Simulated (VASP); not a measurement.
# Cd4Te3Se (Cm) in VASP: single point with PBEsol

Aim: the single point of Cd4Te3Se with PBEsol.

Program: VASP 6.6.1. These are calculated values, not measurements. Logs are shortened: lines on timing, memory, paths and dates and some standing lists are left out, and cuts for length are marked.

## (1) The cell of the first run

The structure is monoclinic, space group Cm (No. 8). Conventional cell: a = 14.947 Å, b = 4.507 Å, c = 7.806 Å, α = 90.00°, β = 100.02°, γ = 90.00°. Cd (site symmetry m) has 2 Te at 2.76 Å and 2 Se at 2.76 Å within 3.6 Å. Within 3.6 Å of Cd (site symmetry m) lie 4 Te at 2.76 Å. Within 3.6 Å of Cd (site symmetry m) lie 1 Se at 2.76 Å and 3 Te at 2.76 Å. Within 3.6 Å of Cd (site symmetry m) lie 1 Se at 2.76 Å and 3 Te at 2.76 Å. Within 3.6 Å of Se (site symmetry m) lie 4 Cd at 2.76 Å. Within 3.6 Å of Te (site symmetry m) lie 4 Cd at 2.76 Å. Te (site symmetry m) has 4 Cd at 2.76 Å within 3.6 Å. Within 3.6 Å of Te (site symmetry m) lie 4 Cd at 2.76 Å.

## (2) Single point, PBEsol

Contents of INCAR:

```
PREC = Accurate ; ENCUT = 500
EDIFF = 1E-6 ; ISMEAR = 0
SIGMA = 0.1 ; LREAL = False
LASPH = True ; NELM = 120
ALGO = Normal ; ISIF = 2
LWAVE = False ; LCHARG = False
GGA = PS ; NBANDS = 46
GGA_COMPAT = False
```

Contents of KPOINTS:

```
Automatic mesh
0
Gamma
  4 4 4
```

Contents of POSCAR:

```
Cd4Te3Se
1.0
    0.0000000000      3.1866250000     -3.1866250000
   -3.1866250000     -6.3732500000     -3.1866250000
   -6.3732500000      3.1866250000      3.1866250000
Cd Se Te
4 1 3
Direct
    0.7500000000      0.5000000000      0.2500000000
    0.0000000000      0.0000000000      0.0000000000
    0.2500000000      0.5000000000      0.7500000000
    0.5000000000      0.0000000000      0.5000000000
    0.3125000000      0.6250000000      0.4375000000
    0.5625000000      0.1250000000      0.1875000000
    0.8125000000      0.6250000000      0.9375000000
    0.0625000000      0.1250000000      0.6875000000
```

Potentials or basis: VASP PAW PBE potentials, release 64 (Cd, Se, Te).

Started as:

```bash
> cat potpaw_PBE.64/Cd/POTCAR potpaw_PBE.64/Se/POTCAR potpaw_PBE.64/Te/POTCAR > POTCAR
> mpirun -np 1 vasp_std > vasp.out
```

OUTCAR:

```text
PREC = Accurate
   ENCUT = 500
   EDIFF = 1E-6
   ISMEAR = 0
   LREAL = False
   LASPH = True
   NELM = 120
   ISIF = 2
   GGA = PS

 ion  position               nearest neighbor table
   1  0.750  0.500  0.250-   5 2.76   7 2.76   6 2.76   5 2.76
   2  0.000  0.000  0.000-   6 2.76   8 2.76   7 2.76   6 2.76
   3  0.250  0.500  0.750-   7 2.76   5 2.76   7 2.76   8 2.76
   4  0.500  0.000  0.500-   8 2.76   6 2.76   5 2.76   8 2.76
   5  0.312  0.625  0.438-   3 2.76   1 2.76   4 2.76   1 2.76
   6  0.562  0.125  0.188-   4 2.76   2 2.76   1 2.76   2 2.76
   7  0.812  0.625  0.938-   1 2.76   3 2.76   3 2.76   2 2.76
   8  0.062  0.125  0.688-   2 2.76   4 2.76   4 2.76   3 2.76

  LATTYP: Found a base centered monoclinic cell.
 ALAT       =    14.9465961206
 B/A-ratio  =     0.3015113446
 C/A-ratio  =     0.5222329679
 COS(beta)  =    -0.1740776560

  Lattice vectors:

 A1 = (  -3.1866250000,  -3.1866250000,  -6.3732500000)
 A2 = (  -3.1866250000,  -6.3732500000,  -3.1866250000)
 A3 = (  -6.3732500000,   3.1866250000,   3.1866250000)

Analysis of symmetry for initial positions (statically):
=====================================================================
 Subroutine PRICEL returns:
 Original cell was already a primitive cell.

 Routine SETGRP: Setting up the symmetry group for a
 base centered monoclinic supercell.

 Subroutine GETGRP returns: Found  2 space group operations
 (whereof  2 operations were pure point group operations)
 out of a pool of  4 trial point group operations.

The static configuration has the point symmetry C_1h.

Analysis of symmetry for dynamics (positions and initial velocities):
=====================================================================
 Subroutine PRICEL returns:
 Original cell was already a primitive cell.

 Routine SETGRP: Setting up the symmetry group for a
 base centered monoclinic supercell.

 Subroutine GETGRP returns: Found  2 space group operations
 (whereof  2 operations were pure point group operations)
 out of a pool of  4 trial point group operations.

The dynamic configuration has the point symmetry C_1h.

 Subroutine INISYM returns: Found  2 space group operations
 (whereof  2 operations are pure point group operations),
 and found     1 'primitive' translations

----------------------------------------------------------------------------------------
[... 108 lines left out ...]
   IBRION =     -1    ionic relax: 0-MD 1-quasi-New 2-CG
   NFREE  =      0    steps in history (QN), initial steepest desc. (CG)
   ISIF   =      2    stress and relaxation
   ISYM   =      2    0-nonsym 1-usesym 2-fastsym
   POTIM  = 0.5000    time-step for ionic-motion
   TEBEG  =    0.0;   TEEND  =   0.0 temperature during run
   PSTRESS=    0.0 pullay stress
   NELECT =      72.0000    total number of electrons
   NUPDOWN=      -1.0000    fix difference up-down
   EMIN   =  10.00;   EMAX   =-10.00  energy-range for DOS
   EFERMI =   0.00;   METHOD = LEGACY
   ISMEAR =     0;   SIGMA  =   0.10  broadening in eV -4-tet -1-fermi 0-gaus
   EFERMI_NEDOS =   21; number of points for ismear=-14 and -15
   IALGO  =     38    algorithm
   IMIX   =      4    mixing-type and parameters
     AMIX     =   0.40;   BMIX     =  1.00
     AMIX_MAG =   1.60;   BMIX_MAG =  1.00
  volume/ion in A,a.u.               =      32.36       218.37
  Fermi-wavevector in a.u.,A,eV,Ry     =   1.068623  2.019406 15.537256  1.141956
  Thomas-Fermi vector in A             =   2.204277
   LORBIT       =      0    0 simple, 1 ext, 2 COOP (PROOUT), +10 PAW based schemes
   GGA     = PS    functional components
   LHFCALC =     F    Hartree Fock is set to
   AEXX    =    0.0000 exact exchange contribution
   IVDW    =     0    specifies the selected vdW correction
   LEPSILON=     F    determine dielectric tensor
   LRPA    =     F    only Hartree local field effects (RPA)
 non-spin polarized calculation
 Gauss-broadening in eV      SIGMA  =   0.10
  energy-cutoff  :      500.00
  volume of cell :      258.87
 maximum number of plane-waves:      6622
 NGX is ok and might be reduce to    36
   NGX = 17   NGY = 29   NGZ = 29

 number of electron      71.9999984 magnetization

 Free energy of the ion-electron system (eV)
  ---------------------------------------------------
  ext. energy  EPLUGINS =         0.00000000
  ---------------------------------------------------
  free energy    TOTEN  =       -22.39326303 eV

  energy without entropy =      -22.39326273  energy(sigma->0) =      -22.39326288

 E-fermi :   2.2810     XC(G=0):  -8.8738

 val. band max:        1.9791424611   @ k =   0.0000   0.0000   0.0000
 cond. band min:       2.5759710200   @ k =   0.0000   0.0000   0.0000
 fundamental gap:      0.5968285589
 Fermi energy:         2.2810041209

 k-point     1 :       0.0000    0.0000    0.0000
  band No.  band energies     occupation
      1     -10.0854      2.00000
      2      -9.2714      2.00000
      3      -8.9568      2.00000
      4      -8.9031      2.00000
      5      -6.3214      2.00000
      6      -6.3080      2.00000
[... 1165 lines left out ...]
     45       7.3732      0.00000
     46       7.4943      0.00000

------------------------ aborting loop because EDIFF is reached ----------------------------------------

  FORCE on cell =-STRESS in cart. coord.  units (eV):
  Direction    XX          YY          ZZ          XY          YZ          ZX
  --------------------------------------------------------------------------------------
  -------------------------------------------------------------------------------------
  Total        1.0948794      1.3717500      1.3717500     -0.0105363     -0.2485765     -0.0105362
  in kB        6.7763213      8.4899024      8.4899024     -0.0652100     -1.5384655     -0.0652097
  external PRESSURE =       7.9187087 kB  Pullay stress =       0.0000000 kB

 VOLUME and BASIS-vectors are now :
 -----------------------------------------------------------------------------
  energy-cutoff  :      500.00
  volume of cell :      258.87
      direct lattice vectors                 reciprocal lattice vectors
     0.000000000  3.186625000 -3.186625000    -0.039226454  0.117679363 -0.196132272
    -3.186625000 -6.373250000 -3.186625000    -0.078452909 -0.078452909 -0.078452909
    -6.373250000  3.186625000  3.186625000    -0.117679363  0.039226454  0.039226454

 POSITION                                       TOTAL-FORCE (eV/Angst)
 -----------------------------------------------------------------------------------
     -3.18662      0.00000     -3.18663        -0.736194      0.011321      0.011321
      0.00000      0.00000      0.00000         0.006370     -0.007280     -0.007280
     -6.37325      0.00000      0.00000         0.387681     -0.374504     -0.374504
     -3.18662      3.18662      0.00000         0.376863      0.371692      0.371692
     -4.77994     -1.59331     -1.59331        -0.031641      0.000535      0.000535
     -1.59331      1.59331     -1.59331        -0.059791      0.017050      0.017050
     -7.96656      1.59331     -1.59331        -0.013361     -0.033243     -0.033243
     -4.77994      1.59331      1.59331         0.070073      0.014428      0.014428
 -----------------------------------------------------------------------------------
    total drift:                               -0.000101     -0.000061     -0.000060

  FREE ENERGIE OF THE ION-ELECTRON SYSTEM (eV)
  ---------------------------------------------------
  free  energy   TOTEN  =       -22.3932630269 eV

  energy  without entropy=      -22.3932627273  energy(sigma->0) =      -22.39326288
```

OSZICAR:

```text
N       E                     dE             d eps       ncg     rms          rms(c)
DAV:   1     0.467617340072E+03    0.46762E+03   -0.32013E+04  2208   0.134E+03
DAV:   2     0.450811575625E+01   -0.46311E+03   -0.44999E+03  2424   0.327E+02
DAV:   3    -0.231949824884E+02   -0.27703E+02   -0.27541E+02  2588   0.785E+01
DAV:   4    -0.236055501583E+02   -0.41057E+00   -0.41021E+00  2682   0.844E+00
DAV:   5    -0.236100190648E+02   -0.44689E-02   -0.44687E-02  2582   0.918E-01    0.113E+01
DAV:   6    -0.224532084195E+02    0.11568E+01   -0.26169E+00  2572   0.123E+01    0.917E+00
DAV:   7    -0.224040145031E+02    0.49194E-01   -0.10008E+00  2406   0.373E+00    0.370E+00
DAV:   8    -0.223936834559E+02    0.10331E-01   -0.10887E-01  2442   0.246E+00    0.776E-01
DAV:   9    -0.223931337391E+02    0.54972E-03   -0.16136E-02  2466   0.948E-01    0.280E-01
DAV:  10    -0.223931911417E+02   -0.57403E-04   -0.10920E-03  2570   0.206E-01    0.168E-01
DAV:  11    -0.223932689926E+02   -0.77851E-04   -0.66006E-04  2564   0.138E-01    0.394E-02
DAV:  12    -0.223932526802E+02    0.16312E-04   -0.97032E-05  2400   0.592E-02    0.209E-02
DAV:  13    -0.223932603117E+02   -0.76315E-05   -0.16632E-05  2476   0.239E-02    0.740E-03
DAV:  14    -0.223932625934E+02   -0.22817E-05   -0.49410E-06  2068   0.139E-02    0.492E-03
DAV:  15    -0.223932630269E+02   -0.43346E-06   -0.14968E-06  1852   0.395E-03
   1 F= -.22393263E+02 E0= -.22393263E+02  d E =-.299628E-06
```

Run time: 4.3 min. Hardware: 1 thread of Oxide Virtual Turin-like, shared host; peak memory 0.46 GiB.

Results:

```yaml
Free_energy: -22.3933 eV
Pressure: 0.8 GPa
Largest_force: 0.736 eV/Å
Band_gap_on_the_k_mesh: 0.60 eV
```

Forces on the atoms (eV/Å):
```
Cd  -0.736  0.011  0.011
Cd   0.006 -0.007 -0.007
Cd   0.388 -0.375 -0.375
Cd   0.377  0.372  0.372
Se  -0.032  0.001  0.001
Te  -0.060  0.017  0.017
Te  -0.013 -0.033 -0.033
Te   0.070  0.014  0.014
```

Caveat: semilocal functionals underestimate gaps, and a narrow one can read as zero; the PAW data sets were made with another functional, which shifts forces and pressure a little; spin-orbit coupling is left out, which moves the levels of the heavy elements.
